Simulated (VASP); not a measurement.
Level of theory: PBEsol GGA, VASP's PBE PAW potentials (set 64) (plane waves; VASP).

VASP input:

KPOINTS:
```
Automatic mesh
0
gamma
12 12 1
0 0 0
```

### INCAR
```
ALGO  =  Normal
EDIFF  =  1E-6
ENCUT  =  400
GGA  =  PS
ISMEAR  =  0
LASPH  =  T
LCHARG  =  F
LMAXMIX  =  4
LORBIT  =  11
LREAL  =  F
LVHAR  =  T
LWAVE  =  F
NELM  =  100
NELMIN  =  4
PREC  =  Normal
SIGMA  =  0.05
SYSTEM  =  MoSe2 bilayer
```

**POSCAR**
```
MoSe2 bilayer
3.2707730
  1.0000000324   0.0000000000   0.0000000000
 -0.5000000162   0.8660255493   0.0000000000
  0.0000000000   0.0000000000   8.0106206208
Mo Se
2 4
direct
  0.6666670000   0.3333330000   0.3746555575
  0.3333330000   0.6666670000   0.6253444425
  0.3333330000   0.6666670000   0.4382797269
  0.3333330000   0.6666670000   0.3111230446
  0.6666670000   0.3333330000   0.6888769554
  0.6666670000   0.3333330000   0.5617202731
```

POTCAR, in this order: Mo_sv Se (PBE.64 set). Program: vasp_std. Read from the step before: WAVECAR.

Question: What will the output report for the number of irreducible k-points (NKPTS), largest plane-wave count, number of space-group operations, FFT grid (NGX, NGY, NGZ)?

Answer: 
```json
{
  "number of irreducible k-points (NKPTS)": "19",
  "largest_plane_wave_count": "4477",
  "number_of_space_group_operations": "12",
  "FFT grid (NGX, NGY, NGZ)": "16 × 16 × 128"
}
```

The cell is a sheet with vacuum, built from MoSe2 (2H layered).
